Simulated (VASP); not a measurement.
An input for Quantum ESPRESSO's pw.x (written as the equivalent of a VASP run, and not itself run):

```
&CONTROL
  calculation = 'scf'
  pseudo_dir = './pseudo'
  outdir = './out'
  tprnfor = .true.
  tstress = .true.
/
&SYSTEM
  ibrav = 0
  nat = 2
  ntyp = 1
  ecutwfc = 84
  occupations = 'smearing'
  smearing = 'methfessel-paxton'
  degauss = 0.00735
  input_dft = 'pbe'
/
&ELECTRONS
  conv_thr = 7.3e-09
  electron_maxstep = 100
/
ATOMIC_SPECIES
  Ru 101.070 Ru.upf
CELL_PARAMETERS angstrom
     1.3188072   -2.3548878    0.0000000
     1.3188072    2.3548878    0.0000000
     0.0000000    0.0000000    4.1570178
ATOMIC_POSITIONS crystal
  Ru   0.3333330  0.6666670  0.2500000
  Ru   0.6666670  0.3333330  0.7500000
K_POINTS automatic
  14 14 8 0 0 0
```

### Question
Write the VASP files for the same calculation (PBE).

### Answer
Several could match; the one computed here: 
### KPOINTS
```
Automatic mesh
0
gamma
 14 14 8
```

### POSCAR
```
Ru
1
    1.3188071795    -2.3548878277     0.0000000000
    1.3188071795     2.3548878277     0.0000000000
    0.0000000000     0.0000000000     4.1570178120
Ru
2
Direct
  0.3333330000   0.6666670000   0.2500000000
  0.6666670000   0.3333330000   0.7500000000
```

INCAR:
```
! general
SYSTEM  = Ru
PREC    = Accurate
ENCUT   = 480
LREAL   = F
LASPH   = T

! electronic loop
EDIFF   = 1E-7
NELM    = 100
ALGO    = Normal
LMAXMIX = 4

! smearing
ISMEAR  = 1
SIGMA   = 0.1

! functional
GGA     = PE

! ions
ISIF    = 2

! output
LWAVE   = F
LCHARG  = F
```

POTCAR, in this order: Ru_pv (PBE.64 set). Program: vasp_std.

Limits of the translation: the potentials are each code's own (VASP's PAW set, PseudoDojo norm-conserving files in pw.x), so ENCUT and ecutwfc are chosen apart and not converted; conv_thr bounds pw.x's estimated SCF error, while EDIFF bounds the energy change between steps.

The compound is Ru in the hcp structure. This cell was strained or had an atom moved on purpose.
